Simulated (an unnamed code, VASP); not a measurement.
# AlGaP2 (generalised stacking fault on (111) (glide set) of a GaP-AlP solid solution): VASP beside the unnamed code, part 2 of 2

Wanted: the spread between two codes on one cell, functional and k mesh. Of the first pair: The structure shown is the start of the unnamed-code relaxation below; VASP solves that cell, so the two are compared at the walk's first step.

VASP 6.6.1 and the unnamed code.

So far. Step 3 (VASP: single point, PBE, start cell, pair 1): The run ends at a pressure of 1.45 GPa, with forces up to 1.4 eV/Å.

### Step 6. VASP: single point, PBE, relaxed cell, pair 2

Level of this step: PBE; plane waves and PAW (Al, P, Ga_d) (VASP).

The same cell, functional, mesh and smearing now go to VASP, with its own data sets.

INCAR

```
SYSTEM = AlGaP2
PREC = Accurate
ENCUT = 500
EDIFF = 1E-06
NELM = 120
ISMEAR = 0
SIGMA = 0.05
LREAL = Auto
ALGO = Normal
GGA = PE
NBANDS = 288
LORBIT = 11
LWAVE = .FALSE.
LCHARG = .FALSE.
ISIF = 2
LASPH = .TRUE.
GGA_COMPAT = .FALSE.
EFERMI = MIDGAP
KPAR = 2
```

POSCAR

```
AlGaP2
1.0
    6.6914370000     -0.0001830000      0.0216920000
   -0.0003170000     11.8109860000     -0.0002150000
    2.2924590000     -0.0004160000     19.0568540000
Al P Ga
18 36 18
Direct
    0.4967800000      0.1665200000      0.0153500000
    0.2703400000      0.0005200000      0.1822800000
    0.4963600000      0.4998100000      0.0154200000
    0.9965100000      0.3332600000      0.0151700000
    0.5493500000      0.3331300000      0.3492000000
    0.6075000000      0.1664000000      0.6815900000
    0.1077800000      0.9997100000      0.6819800000
    0.7700300000      0.8334500000      0.1822700000
    0.2698700000      0.6660500000      0.1824600000
    0.5494300000      0.6669800000      0.3487500000
    0.3286600000      0.4999600000      0.5152800000
    0.6074500000      0.4997700000      0.6816800000
    0.8284700000      0.3334600000      0.5154000000
    0.1074000000      0.3336800000      0.6817200000
    0.8867400000      0.1666500000      0.8485700000
    0.0490500000      0.8330500000      0.3486400000
    0.3287100000      0.8330000000      0.5152800000
    0.8874500000      0.8333900000      0.8484400000
    0.4485900000      0.1668500000      0.1407600000
    0.7273900000      0.1665600000      0.3078200000
    0.9492200000      0.0002100000      0.1414600000
    0.2278300000      0.9996300000      0.3071800000
    0.5071700000      0.9999400000      0.4743400000
    0.4485100000      0.4997900000      0.1408200000
    0.7269300000      0.4999400000      0.3081100000
    0.9493100000      0.3333100000      0.1406600000
    0.2292000000      0.3329200000      0.3078000000
    0.5078400000      0.3331700000      0.4740800000
    0.0068700000      0.1667000000      0.4741300000
    0.2857600000      0.1666300000      0.6410600000
    0.5674500000      0.1663800000      0.8062800000
    0.7868800000      0.9997700000      0.6408400000
    0.0649800000      0.0001300000      0.8068900000
    0.3465300000      0.9996900000      0.9741500000
    0.4480500000      0.8332400000      0.1418100000
    0.7285000000      0.8334200000      0.3072400000
    0.9487100000      0.6663600000      0.1416500000
    0.2289000000      0.6664200000      0.3072900000
    0.5066300000      0.6665100000      0.4737100000
    0.0078300000      0.5000800000      0.4742000000
    0.2871000000      0.4998900000      0.6401800000
    0.5664000000      0.4998200000      0.8063600000
    0.7862600000      0.3331200000      0.6404600000
    0.0652300000      0.3332800000      0.8065300000
    0.3467300000      0.3331300000      0.9741200000
    0.8464400000      0.1665100000      0.9737700000
    0.0090000000      0.8332200000      0.4734900000
    0.2861700000      0.8333700000      0.6401500000
    0.5673900000      0.8331200000      0.8069100000
    0.7857500000      0.6665000000      0.6406900000
    0.0656200000      0.6667600000      0.8069000000
    0.3461800000      0.6665400000      0.9742100000
    0.8461200000      0.5001400000      0.9741700000
    0.8459700000      0.8332300000      0.9737200000
    0.7689100000      0.1669400000      0.1828900000
    0.9965100000      0.9997400000      0.0160700000
    0.5481000000      0.0000900000      0.3492700000
    0.7688100000      0.4994000000      0.1829700000
    0.2686600000      0.3333200000      0.1829900000
    0.0486600000      0.1661100000      0.3490700000
    0.3274100000      0.1664200000      0.5157300000
    0.8283400000      0.9997500000      0.5156100000
    0.3865100000      0.9997600000      0.8486000000
    0.4964400000      0.8330600000      0.0161600000
    0.9963500000      0.6668200000      0.0161600000
    0.0488800000      0.4997300000      0.3490800000
    0.3862500000      0.3332100000      0.8484400000
    0.6064400000      0.8331600000      0.6820500000
    0.8277700000      0.6670100000      0.5155700000
    0.1070300000      0.6666200000      0.6819500000
    0.3864000000      0.6665800000      0.8485700000
    0.8861400000      0.5001500000      0.8487000000
```

KPOINTS

```
Automatic mesh
0
Gamma
2 1 1
0 0 0
```

PAW data sets: Al, P and Ga_d (PBE family, release 64).

The run is started by

```
$ mpirun -np 8 vasp_std
```

Output:

```text
[banner, memory and clock lines left out]
running    8 mpi-ranks, on    1 nodes
[...]
[... a notice as in an earlier step ...]

 LDA part: xc-table for (Slater+PW92), standard interpolation
 POSCAR, INCAR and KPOINTS ok, starting setup
[...]
entering main loop
       N       E                     dE             d eps       ncg     rms          rms(c)
DAV:   1     0.497568671448E+04    0.49757E+04   -0.16841E+05  1152   0.186E+03
DAV:   2     0.787936240775E+03   -0.41878E+04   -0.40563E+04  1240   0.515E+02
DAV:   3    -0.236407709849E+03   -0.10243E+04   -0.94142E+03  1488   0.195E+02
DAV:   4    -0.352535544370E+03   -0.11613E+03   -0.11397E+03  1504   0.605E+01
[...]
DAV:  16    -0.348189209870E+03   -0.44745E-05   -0.76444E-05  1448   0.590E-02    0.681E-03
DAV:  17    -0.348189213659E+03   -0.37884E-05   -0.33867E-05  1200   0.215E-02    0.555E-03
DAV:  18    -0.348189214366E+03   -0.70746E-06   -0.68170E-06   912   0.101E-02
   1 F= -.34818921E+03 E0= -.34818921E+03  d E =-.823748-106
```

OUTCAR, selected parts (step 6):

```text
 POSITION                                       TOTAL-FORCE (eV/Angst)
 -----------------------------------------------------------------------------------
      3.35931      1.96667      0.30326         0.002788      0.002670     -0.000372
      2.22683      0.00602      3.47955         0.000737     -0.001803     -0.000299
      3.35655      5.90315      0.30452         0.000722      0.000121      0.000755
      6.70275      3.93594      0.31064        -0.001183     -0.001790      0.004837
      4.47636      3.93435      6.66650         0.004197     -0.004160      0.003306
      5.62751      1.96495     13.00210        -0.000665      0.002601     -0.001560
      2.28430     11.80726     12.99852         0.004860      0.000587      0.001428
      5.57019      9.84365      3.49002        -0.009002      0.001720     -0.000238
      2.22389      7.86658      3.48282         0.002121      0.003300     -0.009601
      4.47576      7.87745      6.65785         0.002922      0.000344      0.000464
      3.38031      5.90475      9.82664         0.002999      0.006946      0.004052
      5.62728      5.90238     13.00375        -0.001747      0.000608     -0.006642
      6.72508      3.93813      9.83980        -0.006473      0.000823      0.002648
      2.28137      3.94079     12.99370         0.004781     -0.002608     -0.004661
[...]
-----------------------------------------------------------------------------------
    total drift:                               -0.067378     -0.019255      0.012739

  FREE ENERGIE OF THE ION-ELECTRON SYSTEM (eV)
  ---------------------------------------------------
  free  energy   TOTEN  =      -348.1892143662 eV

  energy  without entropy=     -348.1892143662  energy(sigma->0) =     -348.18921437
```

The run ends at a pressure of -0.05 GPa, with forces up to 0.027 eV/Å.

### Step 7. Side by side

What differs besides the data sets and the points named for the pairs above, as far as they apply: the unnamed code takes its cutoff from its data sets, VASP runs at 500 eV. Total energies have different zeros and are not compared.

The two programs side by side:

```csv
quantity,unnamed code,VASP,difference
pressure (GPa),0.01,-0.05,+0.06
gap on the k mesh (eV),1.554,1.552,+0.003
```

The largest component of a force difference here is 8 meV/Å. A gap on the mesh is an upper bound, since the band edges may lie between its points.

### Step 8. Summary of results

```yaml
r_m_s_force_difference_single_point_pbe_start_cell_pair_1: 0.42 % of the r.m.s. force
difference_in_gap_on_the_k_mesh_single_point_pbe_relaxed_cell_pair_2: 0.0030 eV
```

In words: The r.m.s. force difference is 0.42 % of the r.m.s. force (single point, PBE, start cell, pair 1), within the 3 % picked in this series as the mark of a large difference. Such differences can come from data sets, numerical settings and the points named under the comparisons, not from the functional's error against experiment.

[Lines on the potential files, build, host, timing and source positions are cut from VASP's logs without a mark.]

[Logs are printed without paths, hosts, clocks, repeated set-up lines and the standing remarks that a program may print on its own settings, such as how far it seeks lower states.]

[Hosts, paths, dates, database ids (printed as entryN), source tags and the programs' standing remarks are cut or masked in the printed files.]

[VASP runs that did not converge can be left out without a line of their own.]
